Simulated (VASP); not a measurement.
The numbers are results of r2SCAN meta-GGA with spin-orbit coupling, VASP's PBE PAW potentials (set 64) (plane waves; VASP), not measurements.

VASP ran on this input.

### KPOINTS
```
kpoints
0
gamma
10 10 6
```

POSCAR:
```
Si2Ru
1
    2.8572180862     0.0000000000     0.0000000000
    0.0000000000     2.8572180862    -0.0000000000
   -0.0000000000     0.0000000000     5.2327398895
Si Ru
2 1
Direct
  0.5000000000   0.5000000000   0.7210193938
  0.5000000000   0.5000000000   0.2789806062
  0.0000000000   1.0000000000   0.0000000000
```

**KPOINTS_OPT**
```
k-points along high-symmetry lines
5
Line-mode
Reciprocal
  0.000000   0.000000   0.000000 ! GAMMA
  0.000000   0.500000   0.000000 ! X

  0.000000   0.500000   0.000000 ! X
  0.500000   0.500000   0.000000 ! M

  0.500000   0.500000   0.000000 ! M
  0.000000   0.000000   0.000000 ! GAMMA

  0.000000   0.000000   0.000000 ! GAMMA
  0.000000   0.000000   0.500000 ! Z

  0.000000   0.000000   0.500000 ! Z
  0.000000   0.500000   0.500000 ! R

  0.000000   0.500000   0.500000 ! R
  0.500000   0.500000   0.500000 ! A

  0.500000   0.500000   0.500000 ! A
  0.000000   0.000000   0.500000 ! Z

  0.000000   0.500000   0.000000 ! X
  0.000000   0.500000   0.500000 ! R

  0.500000   0.500000   0.000000 ! M
  0.500000   0.500000   0.500000 ! A
```

### INCAR
```
SYSTEM  =  Si2Ru
PREC  =  Accurate; ENCUT  =  400; LREAL  =  F
LASPH  =  T
EDIFF  =  1E-6; NELM  =  100; ALGO  =  Normal
LMAXMIX  =  4; LMIXTAU  =  T
ISMEAR  =  0; SIGMA  =  0.05
METAGGA  =  R2SCAN; GGA_COMPAT  =  F
MAGMOM  =  0 0 0 0 0 0 0 0 0
LSORBIT  =  T
LWAVE  =  F; LCHARG  =  F
```

POTCAR, in this order: Si Ru_pv (PBE.64 set). Program: vasp_ncl.

What will the output report for the number of irreducible k-points (NKPTS), number of bands (NBANDS), largest plane-wave count, number of space-group operations, FFT grid (NGX, NGY, NGZ)?

- number of irreducible k-points (NKPTS): 84
- number of bands (NBANDS): 30
- largest plane-wave count: 1594
- number of space-group operations: 16
- FFT grid (NGX, NGY, NGZ): 20 × 20 × 36

The structure comes from a computed database's Si2Ru entry (P4/mmm); how it stands against other phases isn't given here. It was relaxed first.
